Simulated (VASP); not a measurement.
A 63-atom supercell of GaP (zinc blende) holds P vacancy in charge state -1. It is relaxed twice with PBE, once without spin polarisation (0 μB) and once with the total moment held at 2 μB. The energies compared are HSE06 single points at these fixed geometries. Calculation: HSE06 screened hybrid, VASP's PBE PAW potentials (set 64) (plane waves; VASP). Settings: PREC = Normal, LREAL = Auto, ISYM = 0, NELECT = 252.0, EDIFF = 1E-5, 400 eV cut-off, 1×1×1 Γ-centred mesh, Gaussian smearing of 0.050 eV, potentials Ga P.

The cell is charged, with a uniform compensating background. The supercell is sampled at Γ alone, which is coarse: total energies, pressure and levels can be off, energies of defects by several tenths of an eV.

### Question
Which spin state lies lower, and by how much?

### Answer
The state with 0 μB lies lower, by 0.40 eV.

The cell is a supercell with a defect, built from GaP (zinc blende). The cell's shape and the atoms' positions come from PBE relaxations.
